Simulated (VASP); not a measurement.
ZnSe (zinc blende): the mBJ gap over mesh and path against the volume, with the cell scaled uniformly; LDA's own equilibrium is at 21.630 Å³/atom. VASP (PAW), 400 eV cut-off, 9×9×9 Γ-centred mesh, Gaussian smearing of 0.050 eV, potentials Zn Se. mBJ is a potential without an energy functional, so only the levels count. Fit the value as a straight line in ln V.

```csv
V (Å³/atom),mBJ gap over mesh and path (eV)
19.683,3.336
20.332,3.206
20.981,3.083
21.63,2.966
22.279,2.858
22.928,2.753
```

### Question
Fit the rows as the text says and predict the value at 19.034.

### Answer
The slope against ln V is -3.82 eV, the volume deformation potential of this gap. The line misses the rows by up to 0.005 and gives 3.459 at 19.034. The run gave 3.415, -0.044 from the line. That is far more than the line's misses on the rows, and the gap rises much less over this last step than over the others. This points to a change of band edge: under compression the conduction band rises at Γ but not near X, so the smallest gap can turn from direct to indirect, and a line fitted to the direct gap then predicts too much.

Left out are failed runs and those whose mesh is unfit for this quantity.

The compound is ZnSe in the zinc blende structure.
